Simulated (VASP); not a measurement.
# InSb3N (Pm-3m) in VASP: notebook, part 2 of 2

VASP 6.6.1.

### Step 3. Single point, PBE

This run uses another cell than the first one, of 22.65 Å³/atom, 1.782 times its volume.

INCAR

```
PREC = Accurate
ENCUT = 520
EDIFF = 1E-6
ISMEAR = 0
SIGMA = 0.1
LREAL = F
LASPH = T
NELM = 100
ALGO = Normal
ISIF = 2
LWAVE = F
LCHARG = F
GGA = PE
NBANDS = 24
```

KPOINTS

```
regular mesh
0
Gamma
  6 6 6
```

POSCAR

```
InSb3N
1.0
    4.8381323944      0.0000000000      0.0000000000
    0.0000000000      4.8381323944      0.0000000000
    0.0000000000      0.0000000000      4.8381323944
In Sb N
1 3 1
Direct
    0.0000000000      0.0000000000      0.0000000000
    0.5000000000      0.5000000000      0.0000000000
    0.0000000000      0.5000000000      0.5000000000
    0.5000000000      0.0000000000      0.5000000000
    0.5000000000      0.5000000000      0.5000000000
```

Potentials or basis: VASP PAW PBE potentials, release 64 (In_d, Sb, N).

Run with:

```console
$ cat potpaw_PBE.64/In_d/POTCAR potpaw_PBE.64/Sb/POTCAR potpaw_PBE.64/N/POTCAR > POTCAR
$ mpirun -np 1 vasp_std > vasp.out
```

OUTCAR:

```text
PREC = Accurate
   ENCUT = 520
   EDIFF = 1E-6
   ISMEAR = 0
   LREAL = F
   LASPH = T
   NELM = 100
   ISIF = 2
   GGA = PE

 ion  position               nearest neighbor table
   1  0.000  0.000  0.000-   2 3.42   3 3.42   4 3.42   3 3.42   4 3.42   2 3.42   3 3.42   3 3.42
                             2 3.42   4 3.42   4 3.42   2 3.42
   2  0.500  0.500  0.000-   5 2.42   5 2.42   4 3.42   1 3.42   3 3.42   4 3.42   3 3.42   1 3.42
                             4 3.42   4 3.42   1 3.42   3 3.42   3 3.42   1 3.42
   3  0.000  0.500  0.500-   5 2.42   5 2.42   4 3.42   1 3.42   1 3.42   2 3.42   1 3.42   4 3.42
                             1 3.42   2 3.42   4 3.42   2 3.42   2 3.42   4 3.42
   4  0.500  0.000  0.500-   5 2.42   5 2.42   3 3.42   1 3.42   1 3.42   2 3.42   2 3.42   3 3.42
                             2 3.42   2 3.42   1 3.42   3 3.42   1 3.42   3 3.42
   5  0.500  0.500  0.500-   2 2.42   3 2.42   4 2.42   2 2.42   4 2.42   3 2.42

  LATTYP: Found a simple cubic cell.
 ALAT       =     4.8381323944

  Lattice vectors:

 A1 = (   4.8381323944,   0.0000000000,   0.0000000000)
 A2 = (   0.0000000000,   4.8381323944,   0.0000000000)
 A3 = (   0.0000000000,   0.0000000000,   4.8381323944)

Analysis of symmetry for initial positions (statically):
=====================================================================
 Subroutine PRICEL returns:
 Original cell was already a primitive cell.

 Routine SETGRP: Setting up the symmetry group for a
 simple cubic supercell.

 Subroutine GETGRP returns: Found 48 space group operations
 (whereof 48 operations were pure point group operations)
 out of a pool of 48 trial point group operations.

The static configuration has the point symmetry O_h .

Analysis of symmetry for dynamics (positions and initial velocities):
=====================================================================
 Subroutine PRICEL returns:
 Original cell was already a primitive cell.

 Routine SETGRP: Setting up the symmetry group for a
 simple cubic supercell.

 Subroutine GETGRP returns: Found 48 space group operations
[... 127 lines left out ...]
  Thomas-Fermi vector in A             =   2.221458
   LORBIT       =      0    0 simple, 1 ext, 2 COOP (PROOUT), +10 PAW based schemes
   GGA     = PE    functional components
   LHFCALC =     F    Hartree Fock is set to
   AEXX    =    0.0000 exact exchange contribution
   IVDW    =     0    specifies the selected vdW correction
   LEPSILON=     F    determine dielectric tensor
   LRPA    =     F    only Hartree local field effects (RPA)
 non-spin polarized calculation
 Gauss-broadening in eV      SIGMA  =   0.10
  energy-cutoff  :      520.00
  volume of cell :      113.25
 maximum number of plane-waves:      3112
 NGX is ok and might be reduce to    36
   NGX = 17   NGY = 17   NGZ = 17

 number of electron      32.9999995 magnetization

 Free energy of the ion-electron system (eV)
  ---------------------------------------------------
  ext. energy  EPLUGINS =         0.00000000
  ---------------------------------------------------
  free energy    TOTEN  =       -20.70376982 eV

  energy without entropy =      -20.69217750  energy(sigma->0) =      -20.69797366

 E-fermi :   8.2031     XC(G=0): -10.3687

 val. band max:        8.1474966569   @ k =   0.3333   0.0000   0.0000
 cond. band min:       8.2038929906   @ k =   0.5000   0.0000   0.0000
 fundamental gap:      0.0563963337
 Fermi energy:         8.2030992501

 k-point     1 :       0.0000    0.0000    0.0000
  band No.  band energies     occupation
      1      -7.2833      2.00000
      2      -6.3101      2.00000
      3      -6.3101      2.00000
      4      -6.2977      2.00000
      5      -6.2977      2.00000
      6      -6.2977      2.00000
[... 529 lines left out ...]
     23      14.3096      0.00000
     24      14.3096      0.00000

------------------------ aborting loop because EDIFF is reached ----------------------------------------

  FORCE on cell =-STRESS in cart. coord.  units (eV):
  Direction    XX          YY          ZZ          XY          YZ          ZX
  --------------------------------------------------------------------------------------
  -------------------------------------------------------------------------------------
  Total        0.0930796      0.0930796      0.0930796     -0.0000000     -0.0000000      0.0000000
  in kB        1.3168368      1.3168368      1.3168368     -0.0000000     -0.0000000      0.0000000
  external PRESSURE =       1.3168368 kB  Pullay stress =       0.0000000 kB

 VOLUME and BASIS-vectors are now :
 -----------------------------------------------------------------------------
  energy-cutoff  :      520.00
  volume of cell :      113.25
      direct lattice vectors                 reciprocal lattice vectors
     4.838132394  0.000000000  0.000000000     0.206691326  0.000000000  0.000000000
     0.000000000  4.838132394  0.000000000     0.000000000  0.206691326  0.000000000
     0.000000000  0.000000000  4.838132394     0.000000000  0.000000000  0.206691326

 POSITION                                       TOTAL-FORCE (eV/Angst)
 -----------------------------------------------------------------------------------
      0.00000      0.00000      0.00000         0.000000      0.000000      0.000000
      2.41907      2.41907      0.00000         0.000000      0.000000      0.000000
      0.00000      2.41907      2.41907         0.000000      0.000000      0.000000
      2.41907      0.00000      2.41907         0.000000      0.000000      0.000000
      2.41907      2.41907      2.41907         0.000000      0.000000      0.000000
 -----------------------------------------------------------------------------------
    total drift:                                0.000000      0.000000      0.000000

  FREE ENERGIE OF THE ION-ELECTRON SYSTEM (eV)
  ---------------------------------------------------
  free  energy   TOTEN  =       -20.7037698165 eV

  energy  without entropy=      -20.6921774962  energy(sigma->0) =      -20.69797366
```

OSZICAR:

```text
N       E                     dE             d eps       ncg     rms          rms(c)
DAV:   1     0.253449800186E+03    0.25345E+03   -0.12715E+04   960   0.129E+03
DAV:   2     0.546018994395E+01   -0.24799E+03   -0.23390E+03  1120   0.332E+02
DAV:   3    -0.216707478389E+02   -0.27131E+02   -0.25873E+02  1280   0.104E+02
DAV:   4    -0.227878611184E+02   -0.11171E+01   -0.11104E+01  1064   0.244E+01
DAV:   5    -0.228365359542E+02   -0.48675E-01   -0.48649E-01  1448   0.505E+00    0.920E+00
DAV:   6    -0.208958890960E+02    0.19406E+01   -0.89299E+00  1232   0.213E+01    0.593E+00
DAV:   7    -0.206972541079E+02    0.19863E+00   -0.21847E+00  1072   0.916E+00    0.233E+00
DAV:   8    -0.207091419002E+02   -0.11888E-01   -0.43324E-01  1144   0.349E+00    0.636E-01
DAV:   9    -0.207034952278E+02    0.56467E-02   -0.16366E-02  1488   0.103E+00    0.257E-01
DAV:  10    -0.207037538555E+02   -0.25863E-03   -0.44942E-03  1168   0.445E-01    0.960E-02
DAV:  11    -0.207037782123E+02   -0.24357E-04   -0.25053E-04  1304   0.932E-02    0.416E-02
DAV:  12    -0.207037724395E+02    0.57728E-05   -0.24271E-05  1384   0.455E-02    0.106E-02
DAV:  13    -0.207037710135E+02    0.14261E-05   -0.36814E-06  1096   0.134E-02    0.583E-03
DAV:  14    -0.207037698941E+02    0.11194E-05   -0.69387E-07   712   0.549E-03    0.184E-03
DAV:  15    -0.207037698165E+02    0.77598E-07   -0.14775E-07   648   0.407E-03
   1 F= -.20703770E+02 E0= -.20697974E+02  d E =-.115923E-01
```

stdout:

```text
POSCAR found type information on POSCAR InSbN
 POSCAR found :  3 types and       5 ions
 scaLAPACK will be used
 LDA part: xc-table for (Slater+PW92), standard interpolation
 POSCAR, INCAR and KPOINTS ok, starting setup
 FFT: planning ... GRIDC
 FFT: planning ... GRID_SOFT
 FFT: planning ... GRID
 WAVECAR not read
 entering main loop
```

Wall time 33 s (1 thread of Intel Xeon Platinum 8559C (Emerald Rapids), shared host); peak memory 0.23 GiB.

Results:

| Item | Value |
| --- | --- |
| Free energy | -20.7038 eV |
| Pressure | 0.1 GPa |
| Band gap on the k mesh | none (metal or under the smearing width) |

Levels at points of the mesh, in eV from the Fermi level:
```csv
k point,band 13,band 14,band 15,band 16,band 17,band 18,band 19,band 20
"(0.00, 0.00, 0.00)",-2.62,-1.31,-1.31,-1.31,0.29,0.29,0.29,4.60
"(0.50, 0.00, 0.00)",-2.19,-2.19,-1.18,-0.96,0.00,0.00,1.41,2.32
"(0.50, 0.50, 0.00)",-2.00,-1.27,-1.27,-0.83,-0.83,-0.59,0.63,1.04
"(0.50, 0.50, 0.50)",-4.74,-0.81,-0.81,-0.81,-0.45,2.76,2.76,3.33
```

Spin-orbit coupling is left out, which matters for the levels of Sb.

### Step 4. Relaxation of cell and atoms, PBE

INCAR

```
PREC = Accurate
ENCUT = 600
EDIFF = 1E-6
ISMEAR = 0
SIGMA = 0.1
LREAL = False
LASPH = True
NELM = 100
ALGO = Normal
ISIF = 3
LWAVE = False
LCHARG = False
GGA = PE
IBRION = 2
NSW = 100
EDIFFG = -0.05
```

KPOINTS

```
Automatic mesh
0
Gamma
  6 6 6
```

POSCAR, as its differences from that of step 3:

```diff
@@ -2,5 +2,5 @@
 1.0
-    4.8381323944      0.0000000000      0.0000000000
-    0.0000000000      4.8381323944      0.0000000000
-    0.0000000000      0.0000000000      4.8381323944
+    3.9904599170      0.0000000000      0.0000000000
+    0.0000000000      3.9904599170      0.0000000000
+    0.0000000000      0.0000000000      3.9904599170
 In Sb N
```

Potentials or basis: VASP PAW PBE potentials, release 64 (In_d, Sb, N).

Run with:

```console
$ cat potpaw_PBE.64/In_d/POTCAR potpaw_PBE.64/Sb/POTCAR potpaw_PBE.64/N/POTCAR > POTCAR
$ mpirun -np 1 vasp_std > vasp.out
```

OUTCAR:

```text
PREC = Accurate
   ENCUT = 600
   EDIFF = 1E-6
   ISMEAR = 0
   LREAL = False
   LASPH = True
   NELM = 100
   ISIF = 3
   GGA = PE
   IBRION = 2
   NSW = 100
   EDIFFG = -0.05

 ion  position               nearest neighbor table
   1  0.000  0.000  0.000-   2 2.82   3 2.82   4 2.82   3 2.82   4 2.82   2 2.82   3 2.82   3 2.82
                             2 2.82   4 2.82   4 2.82   2 2.82
   2  0.500  0.500  0.000-   5 2.00   5 2.00   4 2.82   1 2.82   3 2.82   4 2.82   3 2.82   1 2.82
                             4 2.82   4 2.82   1 2.82   3 2.82   3 2.82   1 2.82
   3  0.000  0.500  0.500-   5 2.00   5 2.00   4 2.82   1 2.82   1 2.82   2 2.82   1 2.82   4 2.82
                             1 2.82   2 2.82   4 2.82   2 2.82   2 2.82   4 2.82
   4  0.500  0.000  0.500-   5 2.00   5 2.00   3 2.82   1 2.82   1 2.82   2 2.82   2 2.82   3 2.82
                             2 2.82   2 2.82   1 2.82   3 2.82   1 2.82   3 2.82
   5  0.500  0.500  0.500-   2 2.00   3 2.00   4 2.00   2 2.00   4 2.00   3 2.00

  LATTYP: Found a simple cubic cell.
 ALAT       =     3.9904599170

  Lattice vectors:

 A1 = (   3.9904599170,   0.0000000000,   0.0000000000)
 A2 = (   0.0000000000,   3.9904599170,   0.0000000000)
 A3 = (   0.0000000000,   0.0000000000,   3.9904599170)

Analysis of symmetry for initial positions (statically):
=====================================================================
 Subroutine PRICEL returns:
 Original cell was already a primitive cell.

 Routine SETGRP: Setting up the symmetry group for a
 simple cubic supercell.

 Subroutine GETGRP returns: Found 48 space group operations
 (whereof 48 operations were pure point group operations)
 out of a pool of 48 trial point group operations.

The static configuration has the point symmetry O_h .

Analysis of symmetry for dynamics (positions and initial velocities):
=====================================================================
 Subroutine PRICEL returns:
 Original cell was already a primitive cell.

 Routine SETGRP: Setting up the symmetry group for a
 simple cubic supercell.

 Subroutine GETGRP returns: Found 48 space group operations
[... 98 lines left out ...]
   ISPIN  =      1    spin polarized calculation?
   LNONCOLLINEAR =      F non collinear calculations
   LSORBIT =      F    spin-orbit coupling
   LASPH  =      T    aspherical Exc in radial PAW
   ENCUT  =  600.0 eV  44.10 Ry    6.64 a.u.   7.97  7.97  7.97*2*pi/ulx,y,z
   NELM   =    100;   NELMIN=  2; NELMDL= -5     # of ELM steps
   EDIFF  = 0.1E-05   stopping-criterion for ELM
   LREAL  =      F    real-space projection
   EDIFFG = -.5E-01   stopping-criterion for IOM
   NSW    =    100    number of steps for IOM
   IBRION =      2    ionic relax: 0-MD 1-quasi-New 2-CG
   NFREE  =      1    steps in history (QN), initial steepest desc. (CG)
   ISIF   =      3    stress and relaxation
   ISYM   =      2    0-nonsym 1-usesym 2-fastsym
   POTIM  = 0.5000    time-step for ionic-motion
   TEBEG  =    0.0;   TEEND  =   0.0 temperature during run
   PSTRESS=    0.0 pullay stress
   NELECT =      33.0000    total number of electrons
   NUPDOWN=      -1.0000    fix difference up-down
   EMIN   =  10.00;   EMAX   =-10.00  energy-range for DOS
   EFERMI =   0.00;   METHOD = LEGACY
   ISMEAR =     0;   SIGMA  =   0.10  broadening in eV -4-tet -1-fermi 0-gaus
   EFERMI_NEDOS =   21; number of points for ismear=-14 and -15
   IALGO  =     38    algorithm
   IMIX   =      4    mixing-type and parameters
     AMIX     =   0.40;   BMIX     =  1.00
     AMIX_MAG =   1.60;   BMIX_MAG =  1.00
  volume/ion in A,a.u.               =      12.71        85.76
  Fermi-wavevector in a.u.,A,eV,Ry     =   1.315901  2.486692 23.559784  1.731595
  Thomas-Fermi vector in A             =   2.446051
   LORBIT       =      0    0 simple, 1 ext, 2 COOP (PROOUT), +10 PAW based schemes
   GGA     = PE    functional components
   LHFCALC =     F    Hartree Fock is set to
   AEXX    =    0.0000 exact exchange contribution
   IVDW    =     0    specifies the selected vdW correction
   LEPSILON=     F    determine dielectric tensor
   LRPA    =     F    only Hartree local field effects (RPA)
 conjugate gradient relaxation of ions
 non-spin polarized calculation
 Gauss-broadening in eV      SIGMA  =   0.10
  energy-cutoff  :      600.00
  volume of cell :       63.54
 maximum number of plane-waves:      2176
 NGX is ok and might be reduce to    32
   NGX = 15   NGY = 15   NGZ = 15

--------------------------------------- Ionic step        1  -------------------------------------------

 number of electron      33.0000017 magnetization

 Free energy of the ion-electron system (eV)
  ---------------------------------------------------
  ext. energy  EPLUGINS =         0.00000000
  ---------------------------------------------------
  free energy    TOTEN  =        -6.84080577 eV

  energy without entropy =       -6.83305328  energy(sigma->0) =       -6.83692953

 E-fermi :  17.9842     XC(G=0): -13.2226

 val. band max:       17.9833732341   @ k =   0.5000   0.3333   0.0000
 cond. band min:      18.1364945560   @ k =   0.5000   0.5000   0.0000
 fundamental gap:      0.1531213219
 Fermi energy:        17.9842229008
[... 1547 lines left out ...]
--------------------------------------- Ionic step        5  -------------------------------------------

 number of electron      33.0000042 magnetization

 Free energy of the ion-electron system (eV)
  ---------------------------------------------------
  ext. energy  EPLUGINS =         0.00000000
  ---------------------------------------------------
  free energy    TOTEN  =       -20.65329759 eV

  energy without entropy =      -20.64224711  energy(sigma->0) =      -20.64777235

 E-fermi :   8.3247     XC(G=0): -10.4117

 val. band max:        8.3240438509   @ k =   0.5000   0.0000   0.0000
 cond. band min:       8.3787737559   @ k =   0.1667   0.0000   0.0000
 fundamental gap:      0.0547299050
 Fermi energy:         8.3247193131
[... 490 lines left out ...]
  FREE ENERGIE OF THE ION-ELECTRON SYSTEM (eV)
  ---------------------------------------------------
  free  energy   TOTEN  =       -20.6532975912 eV

  energy  without entropy=      -20.6422471125  energy(sigma->0) =      -20.64777235

 reached required accuracy - stopping structural energy minimisation
```

CONTCAR:

```text
InSb3N
   1.00000000000000
     4.8230030192639859   -0.0000000000000000    0.0000000000000000
     0.0000000000000000    4.8230030192639859   -0.0000000000000000
    -0.0000000000000000   -0.0000000000000000    4.8230030192639859
  In              Sb              N
     1     3     1
Direct
     0.0000000000000000    0.0000000000000000    0.0000000000000000
     0.5000000000000000    0.5000000000000000    0.0000000000000000
     0.0000000000000000    0.5000000000000000    0.5000000000000000
     0.5000000000000000    0.0000000000000000    0.5000000000000000
     0.5000000000000000    0.5000000000000000    0.5000000000000000

  0.00000000E+00  0.00000000E+00  0.00000000E+00
  0.00000000E+00  0.00000000E+00  0.00000000E+00
  0.00000000E+00  0.00000000E+00  0.00000000E+00
  0.00000000E+00  0.00000000E+00  0.00000000E+00
  0.00000000E+00  0.00000000E+00  0.00000000E+00
```

Wall time 86 s (1 thread of Intel Xeon Platinum 8559C (Emerald Rapids), shared host); peak memory 0.2 GiB.

Results:

```yaml
Free_energy: -20.6533 eV
Relaxed_volume: 22.44 Å³/atom
Relaxed_cell: a = 4.823 Å, b = 4.823 Å, c = 4.823 Å, α = 90.00°, β = 90.00°, γ = 90.00°
Space_group_after_relaxing_to_0.05_Å: Pm-3m (No. 221)
Energy_gained_by_relaxing: 2762.5 meV/atom
Ionic_steps: 5
Pressure_after_relaxing: 0.3 GPa
Band_gap_on_the_k_mesh: none (metal or under the smearing width)
```

The path:
| step | energy change (eV) | largest force (eV/Å) | pressure (GPa) | volume (Å³) |
| --- | --- | --- | --- | --- |
| 1 | 0.0000 | 0.0000 | 153.88 | 63.54 |
| 2 | -4.1633 | 0.0000 | -11.40 | 254.87 |
| 3 | -13.6253 | 0.0000 | -5.33 | 123.09 |
| 4 | -13.7490 | 0.0000 | -3.33 | 118.55 |
| 5 | -13.8125 | 0.0000 | 0.32 | 112.19 |

Final structure:
```yaml
crystal:
  lattice:
    - [4.82300, 0.00000, 0.00000]
    - [0.00000, 4.82300, 0.00000]
    - [0.00000, 0.00000, 4.82300]
  atoms:
    - { symbol: In, position: [0.00000, 0.00000, 0.00000] }
    - { symbol: Sb, position: [0.50000, 0.50000, 0.00000] }
    - { symbol: Sb, position: [0.00000, 0.50000, 0.50000] }
    - { symbol: Sb, position: [0.50000, 0.00000, 0.50000] }
    - { symbol: N, position: [0.50000, 0.50000, 0.50000] }
```

Caveat: the volume moved by over 15 % at a fixed basis, so the end points are rough; the relaxation stopped at a loose force limit of 0.05 eV/Å, so its end isn't a converged minimum. Spin-orbit coupling is left out, which matters for the levels of Sb.

### Step 5. The runs side by side

```csv
task,cell,k mesh,cutoff (eV),mesh quality,gap on the mesh (eV),pressure (GPa)
single point,"Pm-3m, 12.71 Å³/atom",4 × 4 × 4,520,coarse,none,152.7
single point,"Pm-3m, 22.65 Å³/atom",6 × 6 × 6,520,not flagged,none,0.1
relaxation of cell and atoms,relaxed,6 × 6 × 6,600,not flagged,none,0.3
```

Alike in all rows: level PBE; potentials or basis VASP PAW PBE potentials, release 64 (In_d, Sb, N); no spin polarisation; smearing gaussian 0.1 eV.

Caveats: some runs use coarse meshes; the pressure on the cell as given is tens of GPa (some runs); the volume moved by over 15 % at a fixed basis, so the end points are rough (some runs); the relaxation stopped at a loose force limit of 0.05 eV/Å, so its end isn't a converged minimum (some runs).

Absolute energies hang on the potentials; compare differences alone.
